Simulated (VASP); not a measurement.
Method: optB86b-vdW, VASP's PBE PAW potentials (set 64) (plane waves; VASP 6.6.1).

VASP input:

### INCAR
```
AGGAC = 0.0
ALGO = Normal
EDIFF = 1E-7
ENCUT = 520
GGA = MK
ISIF = 2
ISMEAR = -5
ISPIN = 2
LASPH = T
LCHARG = T
LEFG = T
LMAXMIX = 4
LORBIT = 11
LREAL = F
LUSE_VDW = T
LWAVE = F
MAGMOM = 2.9 2.9 -0.1 -0.1
NEDOS = 601
NELM = 100
PARAM1 = 0.1234
PARAM2 = 1.0
PREC = Accurate
SYSTEM = MnSb
```

File POSCAR:
```
MnSb
1
    2.0115952392    -3.4841852344     0.0000000000
    2.0115952392     3.4841852344     0.0000000000
   -0.0000000000     0.0000000000     5.5069214114
Mn Sb
2 2
Direct
  0.0000000000   0.0000000000   0.5000000000
  0.0000000000   0.0000000000   0.0000000000
  0.3333330000   0.6666670000   0.2500000000
  0.6666670000   0.3333330000   0.7500000000
```

KPOINTS:
```
Automatic mesh
0
Gamma
10 10 6
0 0 0
```

POTCAR, in this order: Mn_pv Sb (PBE.64 set). Program: vasp_std.

Unless said otherwise, spin-orbit coupling is left out, though it shifts the bands of the heavy elements here.

Problem. Estimate the energy per atom (σ→0), cell moment, band gap (on the k-mesh).

Solution. 
| Item | Result |
|---|---|
| energy per atom (σ→0) | -4.074 eV/atom |
| cell moment | 5.84 μB |
| band gap (on the k-mesh) | none (metal, semimetal or under 0.01 eV) |

File OSZICAR:
```
...
DAV:  16    -0.162950222486E+02    0.53843E-06   -0.37983E-07  5036   0.503E-03    0.265E-03
DAV:  17    -0.162950253881E+02   -0.31395E-05   -0.72264E-08  2928   0.227E-03    0.135E-03
DAV:  18    -0.162950250922E+02    0.29590E-06   -0.27813E-08  2843   0.116E-03    0.754E-04
DAV:  19    -0.162950252726E+02   -0.18036E-06   -0.39814E-09  2841   0.552E-04    0.234E-04
DAV:  20    -0.162950249966E+02    0.27598E-06   -0.71620E-10  2838   0.262E-04    0.123E-04
DAV:  21    -0.162950248122E+02    0.18435E-06   -0.44835E-10  2832   0.193E-04    0.456E-05
DAV:  22    -0.162950248588E+02   -0.46596E-07   -0.89269E-11  2830   0.970E-05
   1 F= -.16295025E+02 E0= -.16295025E+02  d E =0.000000E+00  mag=     5.8443
```

The compound is MnSb in the NiAs type structure. It was relaxed first, which changed the volume by -10 %.
